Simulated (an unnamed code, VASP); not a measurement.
# TiC (TiC strained to the junction's net) in two plane-wave programs

One calculation is typed for both programs; each brings its own data sets. How far apart do they land? The cell is generated by rule, not measured, and may not be a known phase. The structure shown is the end of the unnamed-code relaxation below.

Main program and level: unnamed code; plane waves, with VASP 6.6.1 beside it; PBE.

**1. Starting point**

The structure is trigonal, space group R-3m (No. 166). The conventional cell has a = 3.097 Å, b = 3.097 Å, c = 7.458 Å, α = 90.00°, β = 90.00°, γ = 120.00°. Nearest to Ti lie 6 C at 2.18 Å. Nearest to C lie 6 Ti at 2.18 Å. Farther neighbours are not listed.

**2. The unnamed code: relaxation, PBE**

The unnamed code runs on its default PAW (the set named soft_2) files.

This run makes the geometry at which the two programs are then compared.

File input.yaml:

```yaml
crystal:
  lattice:
    - [3.097, 0.0, 0.0]
    - [-1.5485, 2.6820806755, 0.0]
    - [0.0, 0.0, 7.4393771811]
  atoms:
    - { symbol: Ti, position: [0.0, 0.0, 0.0] }
    - { symbol: C, position: [0.3333333333, 0.6666666667, 0.1666666667] }
    - { symbol: Ti, position: [0.6666666667, 0.3333333333, 0.3333333333] }
    - { symbol: C, position: [0.0, 0.0, 0.5] }
    - { symbol: Ti, position: [0.3333333333, 0.6666666667, 0.6666666667] }
    - { symbol: C, position: [0.6666666667, 0.3333333333, 0.8333333333] }
kpoints:
  mp_grid: { grid: [12, 12, 4] }
scf:
  occupations: { method: fermi_dirac, width: 0.1 }
  max_iter: 150
hamiltonian:
  xc: pbe
relax:
  f_tol: 0.01
  max_steps: 40
  cell: { fix: [a, b, angles] }
```

On the command line:

```bash
> dft run input.yaml --threads 4 --pin off --max-ram 16384MiB --backend cpu --events-out ev --progress --plain --runs-dir out
```

Numbers of over 12 decimals in the logs are rounded to 6 here.

Output:

```text
Engine: dft, aarch64-unknown-linux-gnu
Pseudopotentials: kind: paw
Pseudopotential: Ti, paw, valence charge 12, recommended cutoff 420 eV (normal), Ti.paw
Pseudopotential: C, paw, valence charge 4, recommended cutoff 420 eV (normal), C.paw
Functional definition: PBE
  parameter kappa = 0.804
  parameter beta = 0.066725
  exchange = pbe_x(kappa = kappa, mu = beta*pi^2/3)
  correlation = pbe_c(beta = beta)
Crystal: 6 atoms, lattice volume = 61.794 Å³
Basis set: ecut = 420 eV, 1213 PW (Γ), exchange–correlation on 48×48×100 points (8 copies of the dense FFT grid, shifted against one another)
Bands: 30, of which v1, the nominal top of the filled ones, is band 24 counted from 1 (23 counted from 0)
Symmetry: 36 space group operations
Space group: R-3m (ITA 166), of the structure as read, at distance tolerance 4.0e-5 Å
k-points: 69 of 576
Non-local potential: Ti, projectors of the file, l = 0: 3, l = 1: 2, l = 2: 3, l = 3: 1
Non-local potential: C, projectors of the file, l = 0: 2, l = 1: 2, l = 2: 1
PAW form: soft (Blöchl's): semilocal exchange-correlation on the pseudo side does not see the compensation charge
PAW one-centre angular grid: Ti, 590 points (default); XC on 64 Gauss nodes
PAW one-centre angular grid: C, 110 points (default); XC on 64 Gauss nodes
Initial density: superposition of atomic densities (neutral atoms: chi_scale 0, normalization atom), corrected by the library's trained network
Initial wavefunctions: pseudopotential atomic-orbital guess
Functional: x = pbe(κ = 0.804, μ = 0.219515), c = pbe(β = 0.066725)
SCF iter   1: F=—  HF=-8256.808493 eV  |F-HF|=—  |Δ(HF+E_count)|=         —  Δρ=3.70e-3  dr2=5.68e-3  ethr=1.77e-3  ⟨swp⟩=4.0  Hψ=7788  notcnv=0
preconditioner: auto → Kerker (q_TF=auto, 2.616 Å⁻¹)  [metal: Δε(μ)=0.026 eV  Ē_g=6.690 eV  σ=0.100 eV  W_gap=0.07  n_scr=24 (ndim 8)  ℏωp=23.1 eV  f_vac=0.000  D(μ)=0.91/eV (n_scr^D=2)]
SCF iter   2: F=—  HF=-8256.807448 eV  |F-HF|=—  |Δ(HF+E_count)|=   1.05e-3  Δρ=1.77e-3  dr2=8.70e-4  ethr=1.18e-5  ⟨swp⟩=2.2  Hψ=3164  notcnv=0
SCF iter   3: F=—  HF=-8256.807488 eV  |F-HF|=—  |Δ(HF+E_count)|=   3.94e-5  Δρ=9.87e-4  dr2=2.85e-4  ethr=1.81e-6  ⟨swp⟩=2.1  Hψ=2483  notcnv=0
SCF iter   4: F=—  HF=-8256.807498 eV  |F-HF|=—  |Δ(HF+E_count)|=   1.03e-5  Δρ=1.25e-4  dr2=7.69e-6  ethr=5.95e-7  ⟨swp⟩=2.4  Hψ=2687  notcnv=0
SCF iter   5: F=—  HF=-8256.807477 eV  |F-HF|=—  |Δ(HF+E_count)|=   2.04e-5  Δρ=2.41e-5  dr2=1.94e-7  ethr=1.60e-8  ⟨swp⟩=2.0  Hψ=2897  notcnv=0
SCF iter   6: F=-8256.807477 eV  HF=-8256.807477 eV  |F-HF|=1.94e-9  |Δ(HF+E_count)|=   3.87e-9  Δρ=7.68e-6  dr2=2.36e-8  ethr=2.08e-10  ⟨swp⟩=4.0  Hψ=6136  notcnv=0
SCF 1 converged in 6 iterations: F = -8256.807477 eV  dr2 = 2.36e-8
  greatest PAW one-centre occupation: 0.999 electrons in one spin orbital (limit 2), on the Ti atom at site 4 (counted from 0), in its partial waves of l = 0
relax step   1: F+E_penalty+E_count = -8256.80747747 eV  Δ(F+E_penalty+E_count) = +0.000e0 eV  max|allowed force component| = 5.980e-26 eV/Å  Δτ_max = 0.0000 Å  P = -3.075 GPa  Ω = 61.794 Å³  fix = [a, b, alpha, beta, gamma]  reactions: a -5.191, b -5.191 GPa  (6 SCF iters, dr2 threshold 1.00e-7 eV, accepted)
[...]
relax step   2: F+E_penalty+E_count = -8256.80765689 eV  Δ(F+E_penalty+E_count) = -1.794e-4 eV  max|allowed force component| = 1.245e-25 eV/Å  Δτ_max = 0.0000 Å  P = -3.861 GPa  Ω = 61.998 Å³  energy of the carried Pulay correction = -3.352e-4 eV  fix = [a, b, alpha, beta, gamma]  reactions: a -5.620, b -5.620 GPa  (4 SCF iters, dr2 threshold 6.00e-7 eV, accepted)
[...]
relax step   3: F+E_penalty+E_count = -8256.80778402 eV  Δ(F+E_penalty+E_count) = -1.271e-4 eV  max|allowed force component| = 1.288e-25 eV/Å  Δτ_max = 0.0000 Å  P = -3.683 GPa  Ω = 61.952 Å³  energy of the carried Pulay correction = -2.586e-4 eV  fix = [a, b, alpha, beta, gamma]  reactions: a -5.523, b -5.523 GPa  (3 SCF iters, dr2 threshold 2.95e-7 eV, accepted)
[...]
relax step   4: F+E_penalty+E_count = -8256.80804003 eV  Δ(F+E_penalty+E_count) = -2.560e-4 eV  max|allowed force component| = 1.551e-25 eV/Å  Δτ_max = 0.0000 Å  P = -3.678 GPa  Ω = 61.952 Å³  fix = [a, b, alpha, beta, gamma]  reactions: a -5.521, b -5.521 GPa  stress off target by 7.76e-3 GPa on what of the cell is left free  SCF on the basis re-selected at this cell (its energy is not comparable with the rows above)  (5 SCF iters)
basis re-selected at this cell: Δ(F+E_penalty+E_count) = -2.560e-4 eV, ΔP = +0.005 GPa vs the last step (what re-selecting the basis moved, of the pressure what is left beyond the Pulay correction that the steps carried, after the strain that the cell walked since its last selection, with what the two solves' SCF thresholds leave and, on support functions, any second-order correction that the steps lacked; it is no m [...]
SCF converged after 5 iterations
Free energy (F): -8256.808040 eV
Harris-Foulkes:  -8256.808040 eV  (|F-HF|=9.09e-12)
Internal energy: -8256.777541 eV  (E = F + TS)
E sigma→0 (E₀):  -8256.792790 eV
Entropy (-TS):   -0.030499 eV (-5.083 meV/atom)
Fermi energy:    14.437172 eV
--- Per-component energies (eV) ---
  E_band       = -346.294206
  E_kinetic    = 1083.985216
  E_local      = -2355.536889  (includes V_loc(G=0)·N_el)
  E_nonlocal   = 95.685603
  E_hartree    = 952.928611
  E_xc         = -441.369693
  E_vxc        = -551.104724  (∫ρ·V_xc dr)
  E_paw        = -3435.374553  (= ΣΔE_a)
  E_vpaw       = -525.181237  (= ΣTr[D̂ρ^β])
  E_aug_tail   = 0.000460  (compensation charges beyond the density's cutoff)
  E_ewald      = -4157.096296
  E_smearing   = -0.030499  (= −TS)
  E_closure    = 0.000000  (closes the sum)
  Σ components = -8256.808040   (vs F -8256.808040, Δ=0.00e0)
--- Forces (eV/Å), atoms counted from 1 ---
  atom   1  Ti    -0.00000000    -0.00000000     0.00000000
  atom   2  C      0.00000000     0.00000000     0.00000000
  atom   3  Ti    -0.00000000     0.00000000     0.00000000
  atom   4  C      0.00000000    -0.00000000     0.00000000
  atom   5  Ti     0.00000000     0.00000000     0.00000000
  atom   6  C      0.00000000     0.00000000    -0.00000000
  max |Σ_I F_I| component: 7.66e-26 eV/Å
--- Stress (GPa, compression-positive) ---
       -5.520566      -0.000000      -0.000000
       -0.000000      -5.520566       0.000000
       -0.000000       0.000000       0.007763
  P = ⅓ Tr σ = -3.6778 GPa (-36.778 kbar)
--- Relaxed structure (3 steps of the walk, 3 accepted, 1 SCFs on fresh bases) ---
  F+E_penalty+E_count = -8256.80804003 eV   max|allowed force component| = 1.551e-25 eV/Å   (the final SCF, on the basis selected at the relaxed cell)
  cell:  # Å, volume = 61.9516 Å³
    - [3.097000, 0, 0]
    - [-1.548500, 2.682081, 0]
    - [0, 0, 7.458290]
  atoms:
    - { symbol: Ti, position: [0, 0, 0] }
    - { symbol: C, position: [0.333333, 0.666667, 0.166667] }
    - { symbol: Ti, position: [0.666667, 0.333333, 0.333333] }
    - { symbol: C, position: [0, 0, 0.5] }
    - { symbol: Ti, position: [0.333333, 0.666667, 0.666667] }
    - { symbol: C, position: [0.666667, 0.333333, 0.833333] }
```

It took 5.2 s on 4 threads of Arm Neoverse V2, shared host; peak memory 0.43 GiB.

**3. VASP: single point, PBE**

The same cell, functional, mesh and smearing now go to VASP, with its own data sets.

Lines of VASP's logs that name or quote its potential files are left out.

File INCAR:

```
SYSTEM = TiC
PREC = Accurate
ENCUT = 600
EDIFF = 1E-06
NELM = 120
ISMEAR = -1
SIGMA = 0.1
LREAL = .FALSE.
ALGO = Normal
GGA = PE
NBANDS = 30
LASPH = .TRUE.
LORBIT = 11
LWAVE = .FALSE.
LCHARG = .FALSE.
ISIF = 2
GGA_COMPAT = .FALSE.
KPAR = 2
```

File POSCAR:

```
TiC
1.0
    3.0970000000      0.0000000000      0.0000000000
   -1.5485000000      2.6820806755      0.0000000000
    0.0000000000      0.0000000000      7.4582904812
Ti C
3 3
Direct
    0.0000000000      0.0000000000      0.0000000000
    0.6666666667      0.3333333333      0.3333333333
    0.3333333333      0.6666666667      0.6666666667
    0.3333333333      0.6666666667      0.1666666667
    0.0000000000      0.0000000000      0.5000000000
    0.6666666667      0.3333333333      0.8333333333
```

File KPOINTS:

```
Automatic mesh
0
Gamma
12 12 4
0 0 0
```

Potentials, in the order of the species: Ti_sv and C (PBE family, release 64).

On the command line:

```bash
> mpirun -np 2 vasp_std
```

Output:

```text
[banner, memory and clock lines left out]
running    2 mpi-ranks, on    1 nodes
 distrk:  each k-point on    1 cores,    2 groups
 distr:  one band on    1 cores,    1 groups

 POSCAR found type information on POSCAR TiC
 POSCAR found :  2 types and       6 ions
 LDA part: xc-table for (Slater+PW92), standard interpolation
 POSCAR, INCAR and KPOINTS ok, starting setup
 FFT: planning ... GRIDC
 FFT: planning ... GRID_SOFT
 FFT: planning ... GRID
 WAVECAR not read
 entering main loop
       N       E                     dE             d eps       ncg     rms          rms(c)
DAV:   1     0.624316792451E+03    0.62432E+03   -0.25865E+04  4140   0.215E+03
DAV:   2     0.234573496893E+02   -0.60086E+03   -0.58317E+03  4152   0.600E+02
DAV:   3    -0.663288100738E+02   -0.89786E+02   -0.86258E+02  6942   0.189E+02
DAV:   4    -0.728061496693E+02   -0.64773E+01   -0.64044E+01  6210   0.487E+01
DAV:   5    -0.730693871108E+02   -0.26324E+00   -0.26309E+00  6104   0.902E+00    0.311E+01
DAV:   6    -0.578075742183E+02    0.15262E+02   -0.14798E+02  5850   0.845E+01    0.116E+01
DAV:   7    -0.561650765845E+02    0.16425E+01   -0.22689E+01  5706   0.319E+01    0.702E+00
DAV:   8    -0.561344330895E+02    0.30643E-01   -0.18271E+00  5658   0.110E+01    0.161E+00
DAV:   9    -0.561182299854E+02    0.16203E-01   -0.28346E-01  5988   0.429E+00    0.855E-01
DAV:  10    -0.561267486696E+02   -0.85187E-02   -0.58899E-02  5496   0.246E+00    0.644E-01
DAV:  11    -0.561238507349E+02    0.28979E-02   -0.20168E-02  5482   0.139E+00    0.532E-02
DAV:  12    -0.561239121637E+02   -0.61429E-04   -0.12109E-03  6318   0.235E-01    0.730E-02
DAV:  13    -0.561238619224E+02    0.50241E-04   -0.30180E-04  5916   0.126E-01    0.173E-02
DAV:  14    -0.561238640375E+02   -0.21150E-05   -0.22528E-05  5920   0.350E-02    0.103E-02
DAV:  15    -0.561238615648E+02    0.24726E-05   -0.17410E-05  5482   0.257E-02    0.553E-03
DAV:  16    -0.561238614677E+02    0.97120E-07   -0.11272E-06  3182   0.982E-03
   1 F= -.56123861E+02 E0= -.56108553E+02  d E =-.306165E-01
```

Hardware: 2 MPI ranks of Intel Xeon Platinum 8488C (Sapphire Rapids), shared host.

Parts of OUTCAR (step 3):

```text
ion  position               nearest neighbor table
   1  0.000  0.000  0.000-   4 2.18   6 2.18   4 2.18   6 2.18   6 2.18   4 2.18
   2  0.667  0.333  0.333-   4 2.18   4 2.18   5 2.18   4 2.18   5 2.18   5 2.18
   3  0.333  0.667  0.667-   6 2.18   6 2.18   5 2.18   6 2.18   5 2.18   5 2.18
   4  0.333  0.667  0.167-   2 2.18   2 2.18   1 2.18   2 2.18   1 2.18   1 2.18
   5  0.000  0.000  0.500-   2 2.18   3 2.18   3 2.18   2 2.18   2 2.18   3 2.18
   6  0.667  0.333  0.833-   3 2.18   3 2.18   1 2.18   3 2.18   1 2.18   1 2.18

  LATTYP: Found a hexagonal cell.
 ALAT       =     3.0970000000
 C/A-ratio  =     2.4082307011

 Subroutine GETGRP returns: Found 12 space group operations
 (whereof 12 operations were pure point group operations)

The static configuration has the point symmetry D_3d.

 Found     69 irreducible k-points:

   k-points           NKPTS =     69   k-points in BZ     NKDIM =     69   number of bands    NBANDS=     30

   dimension x,y,z NGX =    28 NGY =   28 NGZ =   60
   dimension x,y,z NGXF=    56 NGYF=   56 NGZF=  120

   ENCUT  =  600.0 eV  44.10 Ry    6.64 a.u.   6.19  6.19 14.90*2*pi/ulx,y,z

   NELECT =      48.0000    total number of electrons

 k-points in reciprocal lattice and weights: Automatic mesh
   0.00000000  0.00000000  0.00000000       0.002
   0.08333333  0.00000000  0.00000000       0.010
   0.16666667  0.00000000  0.00000000       0.010
   0.25000000  0.00000000  0.00000000       0.010
   0.33333333  0.00000000  0.00000000       0.010
   0.41666667  0.00000000  0.00000000       0.010
   0.50000000  0.00000000  0.00000000       0.005
   0.08333333  0.08333333  0.00000000       0.010
   0.16666667  0.08333333  0.00000000       0.021
[...]
0.33333333  0.25000000  0.50000000       0.021
   0.33333333  0.33333333  0.50000000       0.003

 average (electrostatic) potential at core
       1 -71.4321       2 -71.4321       3 -71.4321       4 -44.6256       5 -44.6256
       6 -44.6256

 E-fermi :   9.2419

 k-point     1 :       0.0000    0.0000    0.0000
  band No.  band energies     occupation
    ...
     17       5.2067      2.00000
     18       6.8257      2.00000
     19       6.8257      2.00000
     20       6.8257      2.00000
     21       6.8257      2.00000
     22       9.8540      0.00438
     23       9.8540      0.00438
     24      10.0122      0.00090
     25      10.8317      0.00000
     26      10.8317      0.00000
    ...

 k-point     2 :       0.0833    0.0000    0.0000
  band No.  band energies     occupation
    ...
     18       6.7077      2.00000
     19       6.7148      2.00000
     20       6.9237      2.00000
     21       7.0416      2.00000
     22       9.2509      0.95511
     23       9.4826      0.16519
     24       9.5356      0.10070
     25      10.0931      0.00040
     26      10.4758      0.00001
     27      11.0600      0.00000
    ...

 k-point     3 :       0.1667    0.0000    0.0000
  band No.  band energies     occupation
    ...
     20       6.8045      2.00000
     21       7.3859      2.00000
     22       7.9865      1.99999
     23       8.5687      1.99762
     24       8.7267      1.98849
     25      10.2123      0.00012
     26      10.5023      0.00001
     27      10.6986      0.00000
     28      11.1788      0.00000
     29      11.7150      0.00000
    ...

  Total       -2.0808543     -2.0808543      0.0485247      0.0000000      0.0000000      0.0000000
  in kB      -53.8145766    -53.8145766      1.2549334      0.0000000      0.0000000      0.0000000
  external PRESSURE =     -35.4580733 kB  Pullay stress =       0.0000000 kB

  energy-cutoff  :      600.00
  volume of cell :       61.95
      direct lattice vectors                 reciprocal lattice vectors
     3.097000000  0.000000000  0.000000000     0.322893122  0.186422431  0.000000000
    -1.548500000  2.682080675  0.000000000     0.000000000  0.372844862  0.000000000
     0.000000000  0.000000000  7.458290481     0.000000000  0.000000000  0.134078983

 POSITION                                       TOTAL-FORCE (eV/Angst)
 -----------------------------------------------------------------------------------
      0.00000      0.00000      0.00000         0.000000      0.000000      0.000000
      1.54850      0.89403      2.48610        -0.000000      0.000000      0.000000
     -0.00000      1.78805      4.97219         0.000000      0.000000      0.000000
     -0.00000      1.78805      1.24305         0.000000      0.000000      0.000000
      0.00000      0.00000      3.72915        -0.000000      0.000000      0.000000
      1.54850      0.89403      6.21524        -0.000000     -0.000000     -0.000000
 -----------------------------------------------------------------------------------
    total drift:                               -0.000000      0.000000      0.000000

  FREE ENERGIE OF THE ION-ELECTRON SYSTEM (eV)
  ---------------------------------------------------
  free  energy   TOTEN  =       -56.1238614677 eV

  energy  without entropy=      -56.0932449243  energy(sigma->0) =      -56.10855320

 total charge
# of ion       s       p       d       tot
------------------------------------------
    1        2.195   6.238   1.933  10.366
    2        2.195   6.238   1.933  10.366
    3        2.195   6.238   1.933  10.366
    4        0.893   1.495   0.000   2.388
    5        0.893   1.495   0.000   2.388
    6        0.893   1.495   0.000   2.388
--------------------------------------------------
tot          9.263  23.199   5.799  38.261

[... 3 further parts left out ...]
```

The run ends at a pressure of -3.55 GPa.

**4. Differences**

Known differences besides the potentials themselves: the cutoff is 420 eV in the unnamed code and 600 eV in VASP; the unnamed code's pressure holds a Pulay correction, VASP's none. Total energies have different zeros and are not compared.

Compared:

```csv
quantity,unnamed code,VASP,difference
pressure (GPa),-3.68,-3.55,-0.13
```

**5. Summary of results**

* difference in pressure (single point, PBE): -0.13 GPa

What this shows: The difference in pressure is -0.13 GPa (single point, PBE), within the 1 GPa picked in this series as the mark of a large difference. How closely two codes agree says nothing of how well the functional describes the real material.

[Lines on the potential files, build, host, timing and source positions are cut from VASP's logs without a mark.]

[Logs are printed without paths, hosts, clocks, repeated set-up lines and the standing remarks that a program may print on its own settings, such as how far it seeks lower states.]

[Hosts, paths, dates, database ids (printed as entryN), source tags and the programs' standing remarks are cut or masked in the printed files.]

[VASP runs that did not converge can be left out without a line of their own.]
